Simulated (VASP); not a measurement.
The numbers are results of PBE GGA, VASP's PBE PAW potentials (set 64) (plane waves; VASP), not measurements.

VASP input:

**POSCAR**
```
Ru
1
    1.3423030000    -2.2792460000     0.0000000000
    1.3423030000     2.2792460000     0.0000000000
    0.0000000000     0.0000000000     4.3873910000
Ru
2
Direct
  0.3333330000   0.6666670000   0.2500000000
  0.6910190000   0.3576850000   0.7500000000
```

KPOINTS:
```
Automatic mesh
0
Gamma
14 14 8
0 0 0
```

### INCAR
```
SYSTEM=Ru
PREC=Accurate; ENCUT=400; LREAL=.FALSE.
LASPH=.TRUE.
EDIFF=1E-6; NELM=100; ALGO=Normal
LMAXMIX=4
ISMEAR=1; SIGMA=0.1
GGA=PE
ISIF=2
LWAVE=.FALSE.; LCHARG=.FALSE.
```

POTCAR, in this order: Ru_pv (PBE.64 set). Program: vasp_std.

Output of the run:

File OSZICAR:
```
       N       E                     dE             d eps       ncg     rms          rms(c)
DAV:   1     0.244490005903E+03    0.24449E+03   -0.15892E+04 18192   0.144E+03
DAV:   2    -0.141429112245E+02   -0.25863E+03   -0.25333E+03 19210   0.446E+02
DAV:   3    -0.196318624847E+02   -0.54890E+01   -0.53453E+01 18868   0.701E+01
DAV:   4    -0.196881444348E+02   -0.56282E-01   -0.56196E-01 22394   0.634E+00
DAV:   5    -0.196890639568E+02   -0.91952E-03   -0.91948E-03 19604   0.689E-01    0.183E+01
DAV:   6    -0.184649462867E+02    0.12241E+01   -0.32226E+00 18208   0.189E+01    0.504E+00
DAV:   7    -0.183759560347E+02    0.88990E-01   -0.27374E-01 18482   0.500E+00    0.118E+00
DAV:   8    -0.183672964779E+02    0.86596E-02   -0.73809E-03 18498   0.101E+00    0.919E-02
DAV:   9    -0.183673880079E+02   -0.91530E-04   -0.42018E-04 24160   0.209E-01    0.485E-02
DAV:  10    -0.183673942606E+02   -0.62527E-05   -0.15879E-05 19184   0.423E-02    0.142E-02
DAV:  11    -0.183673992197E+02   -0.49590E-05   -0.13451E-06 11344   0.132E-02    0.207E-03
DAV:  12    -0.183673989049E+02    0.31481E-06   -0.97232E-08  9190   0.270E-03
   1 F= -.18367399E+02 E0= -.18366884E+02  d E =-.154610E-02
```

**OUTCAR**
```
------------------------ aborting loop because EDIFF is reached ----------------------------------------
  FORCE on cell =-STRESS in cart. coord.  units (eV):
  Direction    XX          YY          ZZ          XY          YZ          ZX
  --------------------------------------------------------------------------------------
  Total        1.8267245      3.2285781     -1.0942673     -0.2704458      0.0000000      0.0000000
  in kB      109.0198400    192.6831683    -65.3064214    -16.1403389      0.0000000      0.0000000
  external PRESSURE =      78.7988623 kB  Pullay stress =       0.0000000 kB
  volume of cell :       26.85
      direct lattice vectors                 reciprocal lattice vectors
     1.342303000 -2.279246000  0.000000000     0.372494139 -0.219370792  0.000000000
     1.342303000  2.279246000  0.000000000     0.372494139  0.219370792  0.000000000
     0.000000000  0.000000000  4.387391000     0.000000000  0.000000000  0.227925890
 POSITION                                       TOTAL-FORCE (eV/Angst)
 -----------------------------------------------------------------------------------
      1.34230      0.75975      1.09685         0.367333      0.080508      0.000000
      1.40768     -0.75975      3.29054        -0.367333     -0.080508      0.000000
 -----------------------------------------------------------------------------------
    total drift:                               -0.000040     -0.000000     -0.000000
  FREE ENERGIE OF THE ION-ELECTRON SYSTEM (eV)
  ---------------------------------------------------
  free  energy   TOTEN  =       -18.3673989049 eV

  energy  without entropy=      -18.3658528010  energy(sigma->0) =      -18.36688354
```
(Selected blocks of OUTCAR.)

### OUTCAR
```
 val. band max:       13.0290993578   @ k =   0.0714  -0.2857  -0.2500

 cond. band min:      13.0308909666   @ k =   0.0714  -0.2857  -0.1250


 Fermi energy:        13.0292908318

 k-point     1 :       0.0000    0.0000    0.0000
  band No.  band energies     occupation
      1     -30.5796      2.00000
      2     -29.6315      2.00000
      3     -29.5872      2.00000
      4     -29.4949      2.00000
      5     -29.4835      2.00000
      6     -29.4582      2.00000
      7       4.9903      2.00000
      8       6.7897      2.00000
      9      10.1535      2.00000
     10      10.2618      2.00000
     11      10.6505      2.00000
     12      10.8865      2.00000
     13      11.2373      2.00000
     14      11.7875      2.00000
     15      12.1628      2.00000
     16      13.8808     -0.00000
     17      14.0541     -0.00000
     18      14.4674     -0.00000

 k-point     2 :       0.0714   -0.0000    0.0000
  band No.  band energies     occupation
      1     -30.5610      2.00000
      2     -29.6748      2.00000
      3     -29.6013      2.00000
      4     -29.5202      2.00000
      5     -29.5014      2.00000
      6     -29.4727      2.00000
      7       5.1863      2.00000
      8       6.9523      2.00000
      9       9.8916      2.00000
     10      10.4683      2.00000
     11      10.7840      2.00000
     12      10.9093      2.00000
     13      11.3124      2.00000
     14      11.5831      2.00000
     15      12.0297      2.00000
     16      12.7136      2.00008
     17      14.1867     -0.00000
     18      15.8219      0.00000

 k-point     3 :      -0.0000    0.0714    0.0000
  band No.  band energies     occupation
      1     -30.5624      2.00000
      2     -29.6553      2.00000
      3     -29.6208      2.00000
      4     -29.5252      2.00000
      5     -29.4998      2.00000
      6     -29.4676      2.00000
      7       5.1854      2.00000
      8       6.9419      2.00000
      9       9.9348      2.00000
...
```

The compound is Ru in the hcp structure. The cell was not relaxed at this level, atoms are displaced from their ideal sites.
